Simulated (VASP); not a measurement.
Method: r2SCAN meta-GGA, VASP's PBE PAW potentials (set 64) (plane waves; VASP 6.6.1).

A VASP calculation is set up with these files.

File KPOINTS:
```
Automatic mesh
0
Gamma
16 16 16
0 0 0
```

**POSCAR**
```
W
1
   -1.5566619822     1.5566619822     1.5566619822
    1.5566619822    -1.5566619822     1.5566619822
    1.5566619822     1.5566619822    -1.5566619822
W
1
Direct
  1.0000000000   1.0000000000   0.0000000000
```

**INCAR**
```
! general
SYSTEM =W
PREC   =Accurate
ENCUT  =500
LREAL  =.False.
LASPH  =.True.

! electronic loop
EDIFF  =1E-6
NELM   =100
ALGO   =Normal
LMAXMIX=6
LMIXTAU=.True.

! smearing
ISMEAR =1
SIGMA  =0.1

! functional
METAGGA=R2SCAN

! ions
IBRION =2
NSW    =40
ISIF   =3
EDIFFG =-0.02
PSTRESS=200

! output
LWAVE  =.False.
LCHARG =.False.
```

POTCAR, in this order: W_sv (PBE.64 set). Program: vasp_std.

Unless said otherwise, spin-orbit coupling is left out, though it shifts the bands of the heavy elements here.

Task: Estimate the energy per atom (σ→0), band gap (on the k-mesh).

Result: 
| Property | Value |
|---|---|
| energy per atom (σ→0) | -51.301 eV/atom |
| band gap (on the k-mesh) | none (metal, semimetal or under 0.01 eV) |

### OSZICAR
```
...
DAV:  12    -0.513012189741E+02   -0.96630E-04   -0.28160E-04  3271   0.248E-01    0.567E-02
DAV:  13    -0.513012186563E+02    0.31778E-06   -0.50634E-05  3298   0.108E-01    0.328E-02
DAV:  14    -0.513012144244E+02    0.42319E-05   -0.14393E-06  2972   0.164E-02    0.267E-02
DAV:  15    -0.513012081322E+02    0.62922E-05   -0.20110E-05  3349   0.652E-02    0.421E-03
DAV:  16    -0.513012049332E+02    0.31990E-05   -0.14959E-06  2741   0.149E-02    0.223E-03
DAV:  17    -0.513012066824E+02   -0.17492E-05   -0.13947E-07  1601   0.513E-03    0.112E-03
DAV:  18    -0.513012068898E+02   -0.20745E-06   -0.16831E-08  1604   0.195E-03
   1 F= -.49417721E+02 E0= -.49417577E+02  d E =-.494177E+02
```

The compound is W in the bcc structure. It was relaxed first under an external pressure of 20 GPa. With PSTRESS set, F and E0 in the last line of OSZICAR include the PV term, while the energy in the table doesn't.
